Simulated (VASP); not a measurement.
# B2Pt3 (P-6m2) in VASP: single point with PBE

Aim: the single point of B2Pt3 with PBE.

All numbers are computed with VASP 6.6.1; they aren't measurements. Logs are shortened: lines on timing, memory, paths and dates and some standing lists are left out, and cuts for length are marked.

## Step 1: The cell of the first run

The structure is hexagonal, space group P-6m2 (No. 187). Conventional cell: a = 3.195 Å, b = 3.195 Å, c = 6.976 Å, α = 90.00°, β = 90.00°, γ = 120.00°. Within 2.4 Å of B (site symmetry -6m2) lie 3 B at 1.84 Å and 6 Pt at 2.36 Å. B (site symmetry -6m2) has 3 B at 1.84 Å and 6 Pt at 2.36 Å within 2.4 Å. Pt (site symmetry 3m) has 6 B at 2.36 Å and 10 Pt at 2.73 to 3.20 Å within 3.2 Å. Pt (site symmetry -6m2) has 12 Pt at 2.73 to 3.20 Å and 2 B at 3.49 Å within 3.6 Å.

## Step 2: Single point, PBE

The input, INCAR:

```
SYSTEM = B2Pt3
PREC = Accurate
ENCUT = 500
EDIFF = 1E-6
ISMEAR = 0
SIGMA = 0.2
LREAL = .False.
LASPH = .True.
NELM = 120
ALGO = Normal
ISIF = 2
LWAVE = .False.
LCHARG = .False.
GGA = PE
NBANDS = 26
GGA_COMPAT = .False.
```

The input, KPOINTS:

```
regular mesh
0
Gamma
  6 6 2
  0 0 0
```

The input, POSCAR:

```
B2Pt3
1.0
    3.1952176987      0.0000000000      0.0000000000
   -1.5976088493      2.7671396977      0.0000000000
    0.0000000000      0.0000000000      6.9760839374
B Pt
2 3
Direct
    0.3333333333      0.6666666667      0.5000000000
    0.6666666667      0.3333333333      0.5000000000
    0.0000000000      0.0000000000      0.2878649323
    0.0000000000      0.0000000000      0.7121350677
    0.3333333333      0.6666666667      0.0000000000
```

Potentials or basis: VASP PAW PBE potentials, release 64 (B, Pt).

Launch:

```console
$ cat potpaw_PBE.64/B/POTCAR potpaw_PBE.64/Pt/POTCAR > POTCAR
$ mpirun -np 1 vasp_std > vasp.out
```

OUTCAR:

```text
SYSTEM = B2Pt3
   PREC = Accurate
   ENCUT = 500
   EDIFF = 1E-6
   ISMEAR = 0
   LREAL = .False.
   LASPH = .True.
   NELM = 120
   ISIF = 2
   GGA = PE

 ion  position               nearest neighbor table
   1  0.333  0.667  0.500-   2 1.84   2 1.84   2 1.84   4 2.36   3 2.36   4 2.36   3 2.36   4 2.36
                             3 2.36
   2  0.667  0.333  0.500-   1 1.84   1 1.84   1 1.84   4 2.36   3 2.36   3 2.36   4 2.36   3 2.36
                             4 2.36
   3  0.000  0.000  0.288-   1 2.36   2 2.36   1 2.36   2 2.36   2 2.36   1 2.36   5 2.73   5 2.73
                             5 2.73   4 2.96
   4  0.000  0.000  0.712-   1 2.36   2 2.36   1 2.36   2 2.36   2 2.36   1 2.36   5 2.73   5 2.73
                             5 2.73   3 2.96
   5  0.333  0.667  0.000-   3 2.73   4 2.73   3 2.73   4 2.73   3 2.73   4 2.73

  LATTYP: Found a hexagonal cell.
 ALAT       =     3.1952176987
 C/A-ratio  =     2.1832890886

  Lattice vectors:

 A1 = (   3.1952176987,   0.0000000000,   0.0000000000)
 A2 = (  -1.5976088493,   2.7671396977,   0.0000000000)
 A3 = (   0.0000000000,   0.0000000000,   6.9760839374)

Analysis of symmetry for initial positions (statically):
=====================================================================
 Subroutine PRICEL returns:
 Original cell was already a primitive cell.

 Routine SETGRP: Setting up the symmetry group for a
 hexagonal supercell.

 Subroutine GETGRP returns: Found 12 space group operations
 (whereof 12 operations were pure point group operations)
 out of a pool of 24 trial point group operations.

The static configuration has the point symmetry D_3h.

Analysis of symmetry for dynamics (positions and initial velocities):
=====================================================================
 Subroutine PRICEL returns:
 Original cell was already a primitive cell.

 Routine SETGRP: Setting up the symmetry group for a
 hexagonal supercell.

 Subroutine GETGRP returns: Found 12 space group operations
 (whereof 12 operations were pure point group operations)
 out of a pool of 24 trial point group operations.

The dynamic configuration has the point symmetry D_3h.

 Subroutine INISYM returns: Found 12 space group operations
 (whereof 12 operations are pure point group operations),
 and found     1 'primitive' translations

----------------------------------------------------------------------------------------

                                     Primitive cell

  volume of cell :      61.6798

  direct lattice vectors                    reciprocal lattice vectors
     3.195217699  0.000000000  0.000000000     0.312967721  0.180691998  0.000000000
    -1.597608849  2.767139698  0.000000000     0.000000000  0.361383995  0.000000000
     0.000000000  0.000000000  6.976083937     0.000000000  0.000000000  0.143346899

  length of vectors
     3.195217699  3.195217699  6.976083937     0.361383995  0.361383995  0.143346899

  position of ions in fractional coordinates (direct lattice)
     0.333333333  0.666666667  0.500000000
     0.666666667  0.333333333  0.500000000
     0.000000000  0.000000000  0.287864932
     0.000000000  0.000000000  0.712135068
     0.333333333  0.666666667  0.000000000

  ion indices of the primitive-cell ions
   primitive index   ion index
                 1           1
                 2           2
                 3           3
                 4           4
                 5           5

----------------------------------------------------------------------------------------

 KPOINTS: regular mesh

Automatic generation of k-mesh.
 Grid dimensions read from file:
 generate k-points for:    6    6    2

 Generating k-lattice:

  Cartesian coordinates                     Fractional coordinates (reciprocal lattice)
     0.052161287  0.030115333  0.000000000     0.166666667  0.000000000  0.000000000
     0.000000000  0.060230666  0.000000000     0.000000000  0.166666667  0.000000000
     0.000000000  0.000000000  0.071673450     0.000000000  0.000000000  0.500000000

  Length of vectors
     0.060230666  0.060230666  0.071673450

  Shift w.r.t. Gamma in fractional coordinates (k-lattice)
     0.000000000  0.000000000  0.000000000

 Subroutine IBZKPT returns following result:
 ===========================================

 Found     14 irreducible k-points:

 Following reciprocal coordinates:
            Coordinates               Weight
  0.000000  0.000000  0.000000      1.000000
  0.166667  0.000000  0.000000      6.000000
  0.333333  0.000000  0.000000      6.000000
  0.500000  0.000000  0.000000      3.000000
  0.166667  0.166667  0.000000      6.000000
  0.333333  0.166667  0.000000     12.000000
  0.333333  0.333333  0.000000      2.000000
  0.000000  0.000000  0.500000      1.000000
  0.166667  0.000000  0.500000      6.000000
  0.333333  0.000000  0.500000      6.000000
  0.500000  0.000000  0.500000      3.000000
  0.166667  0.166667  0.500000      6.000000
  0.333333  0.166667  0.500000     12.000000
  0.333333  0.333333  0.500000      2.000000
   k-points           NKPTS =     14   k-points in BZ     NKDIM =     14   number of bands    NBANDS=     26
   number of dos      NEDOS =    301   number of ions     NIONS =      5
   total plane-waves  NPLWV =  31104
   dimension x,y,z NGX =    24 NGY =   24 NGZ =   54
   dimension x,y,z NGXF=    48 NGYF=   48 NGZF=  108
   ions per type =               2   3
   NGX,Y,Z   is equivalent  to a cutoff of  12.49, 12.49, 12.87 a.u.
   NGXF,Y,Z  is equivalent  to a cutoff of  24.97, 24.97, 25.74 a.u.
 SYSTEM =  B2Pt3
   PREC   = accura    normal or accurate (medium, high low for compatibility)
   ISTART =      0    job   : 0-new  1-cont  2-samecut
   ICHARG =      2    charge: 1-file 2-atom 10-const
   ISPIN  =      1    spin polarized calculation?
   LNONCOLLINEAR =      F non collinear calculations
   LSORBIT =      F    spin-orbit coupling
   LASPH  =      T    aspherical Exc in radial PAW
   ENCUT  =  500.0 eV  36.75 Ry    6.06 a.u.   5.83  5.83 12.72*2*pi/ulx,y,z
   NELM   =    120;   NELMIN=  2; NELMDL= -5     # of ELM steps
   EDIFF  = 0.1E-05   stopping-criterion for ELM
   LREAL  =      F    real-space projection
   EDIFFG = 0.1E-04   stopping-criterion for IOM
   NSW    =      0    number of steps for IOM
   IBRION =     -1    ionic relax: 0-MD 1-quasi-New 2-CG
   NFREE  =      0    steps in history (QN), initial steepest desc. (CG)
   ISIF   =      2    stress and relaxation
   ISYM   =      2    0-nonsym 1-usesym 2-fastsym
   POTIM  = 0.5000    time-step for ionic-motion
   TEBEG  =    0.0;   TEEND  =   0.0 temperature during run
   PSTRESS=    0.0 pullay stress
   NELECT =      36.0000    total number of electrons
   NUPDOWN=      -1.0000    fix difference up-down
   EMIN   =  10.00;   EMAX   =-10.00  energy-range for DOS
   EFERMI =   0.00;   METHOD = LEGACY
   ISMEAR =     0;   SIGMA  =   0.20  broadening in eV -4-tet -1-fermi 0-gaus
   EFERMI_NEDOS =   21; number of points for ismear=-14 and -15
   IALGO  =     38    algorithm
   IMIX   =      4    mixing-type and parameters
     AMIX     =   0.40;   BMIX     =  1.00
     AMIX_MAG =   1.60;   BMIX_MAG =  1.00
  volume/ion in A,a.u.               =      12.34        83.25
  Fermi-wavevector in a.u.,A,eV,Ry     =   1.368132  2.585394 25.467174  1.871784
  Thomas-Fermi vector in A             =   2.494123
   LORBIT       =      0    0 simple, 1 ext, 2 COOP (PROOUT), +10 PAW based schemes
   GGA     = PE    functional components
   LHFCALC =     F    Hartree Fock is set to
   AEXX    =    0.0000 exact exchange contribution
   IVDW    =     0    specifies the selected vdW correction
   LEPSILON=     F    determine dielectric tensor
   LRPA    =     F    only Hartree local field effects (RPA)
 non-spin polarized calculation
 Gauss-broadening in eV      SIGMA  =   0.20
  energy-cutoff  :      500.00
  volume of cell :       61.68
 maximum number of plane-waves:      1582
 NGX is ok and might be reduce to    24
   NGX = 11   NGY = 11   NGZ = 25

 number of electron      35.9999994 magnetization

 Free energy of the ion-electron system (eV)
  ---------------------------------------------------
  ext. energy  EPLUGINS =         0.00000000
  ---------------------------------------------------
  free energy    TOTEN  =       -30.42753450 eV

  energy without entropy =      -30.38740379  energy(sigma->0) =      -30.40746914

 E-fermi :   9.9734     XC(G=0): -12.8740

 val. band max:        9.9502539301   @ k =   0.5000   0.0000   0.0000
 cond. band min:      10.2634701073   @ k =   0.3333   0.1667   0.0000
 fundamental gap:      0.3132161772
 Fermi energy:         9.9733523308

 k-point     1 :       0.0000    0.0000    0.0000
  band No.  band energies     occupation
      1      -4.2791      2.00000
      2       1.1257      2.00000
      3       3.0369      2.00000
      4       3.9628      2.00000
      5       4.4556      2.00000
      6       4.4556      2.00000
[... 18 lines left out ...]
     25      16.3121      0.00000
     26      17.5072      0.00000

 k-point     2 :       0.1667    0.0000    0.0000
  band No.  band energies     occupation
      1      -3.8487      2.00000
      2       1.7275      2.00000
      3       2.8667      2.00000
      4       3.7687      2.00000
      5       4.0323      2.00000
      6       4.2049      2.00000
[... 18 lines left out ...]
     25      16.9520      0.00000
     26      18.3631      0.00000

 k-point     3 :       0.3333    0.0000    0.0000
  band No.  band energies     occupation
      1      -2.6763      2.00000
      2       1.0506      2.00000
      3       2.9822      2.00000
      4       3.3887      2.00000
      5       4.0327      2.00000
      6       4.4904      2.00000
[... 282 lines left out ...]
 k-point    13 :       0.3333    0.1667    0.5000
  band No.  band energies     occupation
      1      -1.6560      2.00000
      2       0.2883      2.00000
      3       2.2173      2.00000
      4       3.6125      2.00000
      5       4.3889      2.00000
      6       4.7315      2.00000
[... 18 lines left out ...]
     25      16.5358      0.00000
     26      18.3288      0.00000

 k-point    14 :       0.3333    0.3333    0.5000
  band No.  band energies     occupation
      1      -0.4205      2.00000
      2      -0.4061      2.00000
      3       1.2260      2.00000
      4       4.2144      2.00000
      5       4.5622      2.00000
      6       4.8353      2.00000
[... 18 lines left out ...]
     25      16.8645      0.00000
     26      17.6244      0.00000

------------------------ aborting loop because EDIFF is reached ----------------------------------------

  FORCE on cell =-STRESS in cart. coord.  units (eV):
  Direction    XX          YY          ZZ          XY          YZ          ZX
  --------------------------------------------------------------------------------------
  -------------------------------------------------------------------------------------
  Total        0.0218004      0.0218004     -0.1447376      0.0000000     -0.0000000     -0.0000000
  in kB        0.5662803      0.5662803     -3.7596609      0.0000000     -0.0000000     -0.0000000
  external PRESSURE =      -0.8757001 kB  Pullay stress =       0.0000000 kB

 VOLUME and BASIS-vectors are now :
 -----------------------------------------------------------------------------
  energy-cutoff  :      500.00
  volume of cell :       61.68
      direct lattice vectors                 reciprocal lattice vectors
     3.195217699  0.000000000  0.000000000     0.312967721  0.180691998  0.000000000
    -1.597608849  2.767139698  0.000000000     0.000000000  0.361383995  0.000000000
     0.000000000  0.000000000  6.976083937     0.000000000  0.000000000  0.143346899

 POSITION                                       TOTAL-FORCE (eV/Angst)
 -----------------------------------------------------------------------------------
     -0.00000      1.84476      3.48804        -0.000000      0.000000      0.000000
      1.59761      0.92238      3.48804        -0.000000      0.000000      0.000000
      0.00000      0.00000      2.00817         0.000000     -0.000000     -0.023350
      0.00000      0.00000      4.96791        -0.000000     -0.000000      0.023350
     -0.00000      1.84476      0.00000         0.000000      0.000000      0.000000
 -----------------------------------------------------------------------------------
    total drift:                                0.000000     -0.000000     -0.000000

  FREE ENERGIE OF THE ION-ELECTRON SYSTEM (eV)
  ---------------------------------------------------
  free  energy   TOTEN  =       -30.4275344979 eV

  energy  without entropy=      -30.3874037859  energy(sigma->0) =      -30.40746914
```

Run time: 21 s. Hardware: 1 thread of Intel Xeon 8481C, shared host; peak memory 0.18 GiB.

Results:

- Free energy: -30.4275 eV
- Pressure: -0.1 GPa
- Largest force: 0.023 eV/Å
- Band gap on the k mesh: zero (bands 18 and 19 overlap by 2.15 eV)

Forces on the atoms (eV/Å):
```
B    0.000  0.000  0.000
B    0.000  0.000  0.000
Pt   0.000  0.000 -0.023
Pt   0.000  0.000  0.023
Pt   0.000  0.000  0.000
```

Levels at points of the mesh, in eV from the Fermi level:
| k point | band 15 | band 16 | band 17 | band 18 | band 19 | band 20 | band 21 | band 22 |
| --- | --- | --- | --- | --- | --- | --- | --- | --- |
| (0.00, 0.00, 0.00) | -2.08 | -2.08 | -0.62 | -0.62 | 0.39 | 0.39 | 0.66 | 4.86 |
| (0.50, 0.00, 0.00) | -0.95 | -0.81 | -0.65 | -0.57 | -0.02 | 0.72 | 2.17 | 3.83 |
| (0.00, 0.00, 0.50) | -1.60 | -1.60 | -1.32 | -1.32 | -1.05 | 0.80 | 0.80 | 4.81 |
| (0.50, 0.00, 0.50) | -1.93 | -1.23 | -0.50 | -0.28 | 0.80 | 1.27 | 3.16 | 3.55 |

Caveat: the k points lie up to 0.45 Å⁻¹ apart, too coarse for converged energies and pressures of a metal; spin-orbit coupling is left out, which moves the levels of the heavy elements.

The gap in the log of VASP goes by the Fermi energy; the results here count the filled bands.